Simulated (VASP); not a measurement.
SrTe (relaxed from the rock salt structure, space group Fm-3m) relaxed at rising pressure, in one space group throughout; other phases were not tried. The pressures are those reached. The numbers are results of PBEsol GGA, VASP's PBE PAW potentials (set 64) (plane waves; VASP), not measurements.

```
P (GPa)  V (Å³/atom)    k-mesh
-------  -----------  --------
-0.03         36.221     7×7×7
4.99          32.395     7×7×7
9.93          29.997     7×7×7
19.90         26.844     8×8×8
29.92         24.731  11×11×11
```

A change of mesh leaves a small step in the series.

Question: Fit an equation of state and predict the volume at 45.08 GPa.

Answer: Least squares on the third-order Birch-Murnaghan form, P = (3B0/2)(y⁷ − y⁵)[1 + (3/4)(B′ − 4)(y² − 1)] with y = (V0/V)^(1/3), gives V0 = 36.173 Å³/atom, B0 = 36 GPa and B′ = 4.0, and so 22.533 Å³/atom. The run gave 22.487 Å³/atom, -0.2 % from the fit.

Pressures at which the relaxation failed are left out.

The structure was generated: SrTe was put into the rock salt type (Fm-3m), which need not be its known phase.
